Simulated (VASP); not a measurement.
Here is the system:

```xyz
5
Lattice="5.5333 0.0000 0.0000 0.0000 5.5333 0.0000 0.0000 0.0000 5.5333" Properties=species:S:1:pos:R:3 pbc="T T T"
Cs     0.0098     0.0185    -0.0063
Ge     2.7875     2.6565     2.8268
Br     2.8389     2.8855    -0.0114
Br     0.0249     2.8237     2.7222
Br     2.6389    -0.0843     2.7686
```

Level of theory: PBEsol GGA, VASP's PBE PAW potentials (set 64) (plane waves; VASP 6.6.1). Run with 300 eV cut-off, 3×3×3 Γ-centred mesh, Fermi-Dirac smearing of 0.010 eV, potentials Cs_sv Ge_d Br.

At this cut-off the stress carries a Pulay error, which pulls relaxed volumes low. Energy and stress use the plane-wave basis of the starting cell.

The ions, cell shape and volume are relaxed. Which structure does the run end with?

```xyz
5
Lattice="5.4340 0.0017 0.0001 0.0016 5.4355 -0.0020 0.0001 -0.0024 5.4340" Properties=species:S:1:pos:R:3 pbc="T T T"
Cs     0.0005     0.0048     5.4309
Ge     2.7185     2.7135     2.7197
Br     2.7188     2.7193    -0.0006
Br     0.0013     2.7160     2.7155
Br     2.7163     5.4316     2.7147
```
Space group Pm-3m (221), at a tolerance of 0.03 Å.

How do energy and volume change from the first to the last step?

The energy (σ→0) changes by -18.9 meV/atom and the volume by -5.3 %, in 16 ionic steps.

The structure comes from a computed database's CsGeBr3 entry; it is the cubic perovskite, the high-temperature phase. At room temperature CsGeBr3 is rhombohedral (R3m), with Ge off-centre. The 3×3×3 Γ-centred mesh misses the zone corner R, where the band edges lie and which matters for this off-centring, so the return to the cubic structure here doesn't show that it is stable. In the starting cell atoms are displaced from their ideal sites. This run relaxes it. The run is one of a series of settings (EDIFFG = -0.01, IBRION = 2, ISIF = 3, NSW = 50 against the base run), some of them coarse on purpose.
